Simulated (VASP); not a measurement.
# LuGaN2 (R-3m) in VASP: single point with PBE

Aim: the single point of LuGaN2 with PBE.

All numbers are computed with VASP 6.6.1; they aren't measurements. Logs are shortened: lines on timing, memory, paths and dates and some standing lists are left out, and cuts for length are marked.

### Step 1. Starting point

The structure is trigonal, space group R-3m (No. 166). Conventional cell: a = 3.218 Å, b = 3.218 Å, c = 15.201 Å, α = 90.00°, β = 90.00°, γ = 120.00°. Around Ga (site symmetry -3m) lie 6 N at 2.20 Å. Lu (site symmetry -3m) is surrounded by 6 N at 2.30 Å. Around N (site symmetry 3m) lie 3 Ga at 2.20 Å and 3 Lu at 2.30 Å.

The cell was built by a generator and needn't be a form met in nature.

### Step 2. Single point, PBE

INCAR reads:

```
SYSTEM = LuGaN2
ALGO = Normal
EDIFF = 1E-6
ENCUT = 520
GGA = PE
ISIF = 2
ISMEAR = 0
LASPH = .True.
LCHARG = .False.
LREAL = .False.
LWAVE = .False.
NBANDS = 32
NELM = 100
PREC = Accurate
SIGMA = 0.01
```

KPOINTS reads:

```
k-points
0
Gamma
  6 6 6
  0 0 0
```

POSCAR reads:

```
LuGaN2
1.0
    1.6090532517      0.9289873280      5.0670006812
   -1.6090532517      0.9289873280      5.0670006812
    0.0000000000     -1.8579746560      5.0670006812
Ga Lu N
1 1 2
Direct
    1.0000000000      0.0000000000      0.0000000000
    0.5000000000      0.5000000000      0.5000000000
    0.2563826370      0.2563826370      0.2563826370
    0.7436173630      0.7436173630      0.7436173630
```

Potentials or basis: VASP PAW PBE potentials, release 64 (Ga_d, Lu, N).

Started as:

```console
cat potpaw_PBE.64/Ga_d/POTCAR potpaw_PBE.64/Lu/POTCAR potpaw_PBE.64/N/POTCAR > POTCAR
mpirun -np 1 vasp_std > vasp.out
```

OUTCAR:

```text
SYSTEM = LuGaN2
   EDIFF = 1E-6
   ENCUT = 520
   GGA = PE
   ISIF = 2
   ISMEAR = 0
   LASPH = .True.
   LREAL = .False.
   NELM = 100
   PREC = Accurate

 ion  position               nearest neighbor table
   1  0.000  0.000  0.000-   4 2.20   3 2.20   4 2.20   4 2.20   3 2.20   3 2.20   2 3.14   2 3.14
                             2 3.14   2 3.14   2 3.14   2 3.14
   2  0.500  0.500  0.500-   3 2.30   4 2.30   3 2.30   3 2.30   4 2.30   4 2.30   1 3.14   1 3.14
                             1 3.14   1 3.14   1 3.14   1 3.14
   3  0.256  0.256  0.256-   1 2.20   1 2.20   1 2.20   2 2.30   2 2.30   2 2.30
   4  0.744  0.744  0.744-   1 2.20   1 2.20   1 2.20   2 2.30   2 2.30   2 2.30

  LATTYP: Found a trigonal (rhomboedric) cell.
 ALAT       =     5.3969033460
 COS(alpha) =     0.8222205535

  Lattice vectors:

 A1 = (   1.6090532517,   0.9289873280,   5.0670006812)
 A2 = (  -1.6090532517,   0.9289873280,   5.0670006812)
 A3 = (   0.0000000000,  -1.8579746560,   5.0670006812)

Analysis of symmetry for initial positions (statically):
=====================================================================
 Subroutine PRICEL returns:
 Original cell was already a primitive cell.

 Routine SETGRP: Setting up the symmetry group for a
 trigonal (rhombohedral) supercell.

 Subroutine GETGRP returns: Found 12 space group operations
 (whereof 12 operations were pure point group operations)
 out of a pool of 12 trial point group operations.

The static configuration has the point symmetry D_3d.

Analysis of symmetry for dynamics (positions and initial velocities):
=====================================================================
 Subroutine PRICEL returns:
 Original cell was already a primitive cell.

 Routine SETGRP: Setting up the symmetry group for a
 trigonal (rhombohedral) supercell.

 Subroutine GETGRP returns: Found 12 space group operations
 (whereof 12 operations were pure point group operations)
 out of a pool of 12 trial point group operations.

The dynamic configuration has the point symmetry D_3d.

 Subroutine INISYM returns: Found 12 space group operations
 (whereof 12 operations are pure point group operations),
 and found     1 'primitive' translations

----------------------------------------------------------------------------------------

                                     Primitive cell

  volume of cell :      45.4446

  direct lattice vectors                    reciprocal lattice vectors
     1.609053252  0.928987328  5.067000681     0.310741736  0.179406825  0.065785137
[... 93 lines left out ...]
   NSW    =      0    number of steps for IOM
   IBRION =     -1    ionic relax: 0-MD 1-quasi-New 2-CG
   NFREE  =      0    steps in history (QN), initial steepest desc. (CG)
   ISIF   =      2    stress and relaxation
   ISYM   =      2    0-nonsym 1-usesym 2-fastsym
   POTIM  = 0.5000    time-step for ionic-motion
   TEBEG  =    0.0;   TEEND  =   0.0 temperature during run
   PSTRESS=    0.0 pullay stress
   NELECT =      48.0000    total number of electrons
   NUPDOWN=      -1.0000    fix difference up-down
   EMIN   =  10.00;   EMAX   =-10.00  energy-range for DOS
   EFERMI =   0.00;   METHOD = LEGACY
   ISMEAR =     0;   SIGMA  =   0.01  broadening in eV -4-tet -1-fermi 0-gaus
   EFERMI_NEDOS =   21; number of points for ismear=-14 and -15
   IALGO  =     38    algorithm
   IMIX   =      4    mixing-type and parameters
     AMIX     =   0.40;   BMIX     =  1.00
     AMIX_MAG =   1.60;   BMIX_MAG =  1.00
  volume/ion in A,a.u.               =      11.36        76.67
  Fermi-wavevector in a.u.,A,eV,Ry     =   1.667226  3.150600 37.819326  2.779642
  Thomas-Fermi vector in A             =   2.753285
   LORBIT       =      0    0 simple, 1 ext, 2 COOP (PROOUT), +10 PAW based schemes
   GGA     = PE    functional components
   LHFCALC =     F    Hartree Fock is set to
   AEXX    =    0.0000 exact exchange contribution
   IVDW    =     0    specifies the selected vdW correction
   LEPSILON=     F    determine dielectric tensor
   LRPA    =     F    only Hartree local field effects (RPA)
 non-spin polarized calculation
 Gauss-broadening in eV      SIGMA  =   0.01
  energy-cutoff  :      520.00
  volume of cell :       45.44
 maximum number of plane-waves:      1246
   NGX = 21   NGY = 21   NGZ = 21

 number of electron      48.0000010 magnetization

 Free energy of the ion-electron system (eV)
  ---------------------------------------------------
  ext. energy  EPLUGINS =         0.00000000
  ---------------------------------------------------
  free energy    TOTEN  =       -27.22988088 eV

  energy without entropy =      -27.22988088  energy(sigma->0) =      -27.22988088

 E-fermi :   5.7663     XC(G=0): -12.7881

 val. band max:        5.5468078091   @ k =   0.0000   0.0000   0.0000
 cond. band min:       7.0163910120   @ k =   0.5000   0.5000  -0.0000
 fundamental gap:      1.4695832029
 Fermi energy:         5.7662705838

 k-point     1 :       0.0000    0.0000    0.0000
  band No.  band energies     occupation
      1     -49.1280      2.00000
      2     -20.1706      2.00000
      3     -19.5562      2.00000
      4     -19.5562      2.00000
      5     -10.1365      2.00000
      6      -8.7456      2.00000
[... 829 lines left out ...]
     31      15.3278      0.00000
     32      16.1776      0.00000

 [... further k-points ...]

------------------------ aborting loop because EDIFF is reached ----------------------------------------

  FORCE on cell =-STRESS in cart. coord.  units (eV):
  Direction    XX          YY          ZZ          XY          YZ          ZX
  --------------------------------------------------------------------------------------
  -------------------------------------------------------------------------------------
  Total        1.8318045      1.8318045      1.4818368      0.0000000     -0.0000000      0.0000000
  in kB       64.5813744     64.5813744     52.2430518      0.0000000     -0.0000000      0.0000000
  external PRESSURE =      60.4686002 kB  Pullay stress =       0.0000000 kB

 VOLUME and BASIS-vectors are now :
 -----------------------------------------------------------------------------
  energy-cutoff  :      520.00
  volume of cell :       45.44
      direct lattice vectors                 reciprocal lattice vectors
     1.609053252  0.928987328  5.067000681     0.310741736  0.179406825  0.065785137
    -1.609053252  0.928987328  5.067000681    -0.310741736  0.179406825  0.065785137
     0.000000000 -1.857974656  5.067000681     0.000000000 -0.358813649  0.065785137

 POSITION                                       TOTAL-FORCE (eV/Angst)
 -----------------------------------------------------------------------------------
      0.00000      0.00000      0.00000         0.000000      0.000000     -0.000000
      0.00000      0.00000      7.60050         0.000000     -0.000000     -0.000000
      0.00000      0.00000      3.89727         0.000000      0.000000     -0.014701
      0.00000      0.00000     11.30373         0.000000     -0.000000      0.014701
 -----------------------------------------------------------------------------------
    total drift:                                0.000000      0.000000      0.000000

  FREE ENERGIE OF THE ION-ELECTRON SYSTEM (eV)
  ---------------------------------------------------
  free  energy   TOTEN  =       -27.2298808823 eV

  energy  without entropy=      -27.2298808823  energy(sigma->0) =      -27.22988088
```

OSZICAR:

```text
N       E                     dE             d eps       ncg     rms          rms(c)
DAV:   1     0.320165051973E+03    0.32017E+03   -0.19955E+04  2848   0.460E+03
DAV:   2     0.144571160237E+02   -0.30571E+03   -0.28269E+03  2272   0.637E+02
DAV:   3    -0.283890553113E+02   -0.42846E+02   -0.41727E+02  2536   0.154E+02
DAV:   4    -0.314140808818E+02   -0.30250E+01   -0.30063E+01  3192   0.374E+01
DAV:   5    -0.315141038365E+02   -0.10002E+00   -0.99960E-01  2752   0.557E+00    0.135E+01
DAV:   6    -0.271136704728E+02    0.44004E+01   -0.11219E+01  3704   0.751E+01    0.589E+00
DAV:   7    -0.272728547363E+02   -0.15918E+00   -0.28469E+00  2888   0.200E+01    0.383E+00
DAV:   8    -0.272529861409E+02    0.19869E-01   -0.44113E-01  3384   0.980E+00    0.105E+00
DAV:   9    -0.272279245607E+02    0.25062E-01   -0.10994E-01  3712   0.776E+00    0.304E-01
DAV:  10    -0.272296511322E+02   -0.17266E-02   -0.14496E-02  2872   0.130E+00    0.140E-01
DAV:  11    -0.272298790284E+02   -0.22790E-03   -0.98102E-04  3064   0.336E-01    0.224E-02
DAV:  12    -0.272298826585E+02   -0.36301E-05   -0.85529E-05  2992   0.135E-01    0.189E-02
DAV:  13    -0.272298802373E+02    0.24212E-05   -0.18742E-05  3192   0.711E-02    0.425E-03
DAV:  14    -0.272298808823E+02   -0.64496E-06   -0.34646E-06  2496   0.314E-02
   1 F= -.27229881E+02 E0= -.27229881E+02  d E =0.000000E+00
```

stdout:

```text
POSCAR found type information on POSCAR GaLuN
 POSCAR found :  3 types and       4 ions
 scaLAPACK will be used
 LDA part: xc-table for (Slater+PW92), standard interpolation
 POSCAR, INCAR and KPOINTS ok, starting setup
 FFT: planning ... GRIDC
 FFT: planning ... GRID_SOFT
 FFT: planning ... GRID
 WAVECAR not read
 entering main loop
```

It took 76 s on 1 thread of AMD EPYC 9R45 (Zen 5), shared host; peak memory 0.25 GiB.

What came out:

- Free energy: -27.2299 eV
- Pressure: 6.0 GPa
- Largest force: 0.015 eV/Å
- Band gap on the k mesh: 1.47 eV, indirect (least direct gap 1.77 eV)

Forces in eV/Å, atoms in the order of the input:
```
Ga   0.000  0.000  0.000
Lu   0.000  0.000  0.000
N    0.000  0.000 -0.015
N    0.000  0.000  0.015
```

Stress tensor (GPa, compression positive):
```
6.46 0.00 0.00
0.00 6.46 0.00
0.00 0.00 5.22
```

Caveat: spin-orbit coupling is left out, which moves the levels of the heavy elements. A k mesh can miss the band edges.
